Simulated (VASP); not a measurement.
Consider the following.

```
Cr
1.0
    3.02976     0.00000     0.00000
    0.00000     3.02976     0.00000
    0.00000     0.00000     3.02976
Cr
2
Direct
  0.00000   0.00000   0.00000
  0.50000   0.50000   0.50000
```

Level of theory: PBE GGA, VASP's PBE PAW potentials (set 64) (plane waves; VASP). Numerical set-up: 300 eV cut-off, 4×4×4 Γ-centred mesh shifted by (0.5, 0.5, 0.5), Fermi-Dirac smearing of 0.20 eV, potentials Cr_pv.

At this cut-off the stress carries a Pulay error, which pulls relaxed volumes low.  Energy and stress use the plane-wave basis of the starting cell. The run has a spin-polarised start. Other spin orders were not tried in this run. Chromium is antiferromagnetic at low temperature.

Problem. The ions, cell shape and volume are relaxed. Give the cell that the relaxation ends in.

Solution. 
```
Cr
1.0
    2.85080     0.00000     0.00000
    0.00000     2.85080     0.00000
    0.00000     0.00000     2.85080
Cr
2
Cartesian
  0.00000   0.00000   0.00000
  1.42540   1.42540   1.42540
```
Space group Im-3m (229), at a tolerance of 0.03 Å. The cell ends with 0.00 μB, on the sites 0.00 0.00 μB.

Problem. How do energy and volume change from the first to the last step?

Solution. The energy (σ→0) changes by -287.3 meV/atom and the volume by -16.7 %, in 5 ionic steps.

The structure comes from a computed database's Cr entry, with its cell rescaled for the start, so the changes in energy and volume don't measure the database's cell; how it stands against other phases isn't given here. This run relaxes it. Symmetry was kept, so distortions that lower it aren't found. The k-mesh is coarse (spacing up to 0.55 per Å, 2π included), so the numbers may not be converged in it. The run is one of a series of settings (EDIFFG = -0.01, IBRION = 2, ISIF = 3, NSW = 50, SIGMA = 0.2, KPOINTS 4×4×4 Γ-centred mesh shifted by (0.5, 0.5, 0.5) against the base run), some of them coarse on purpose.
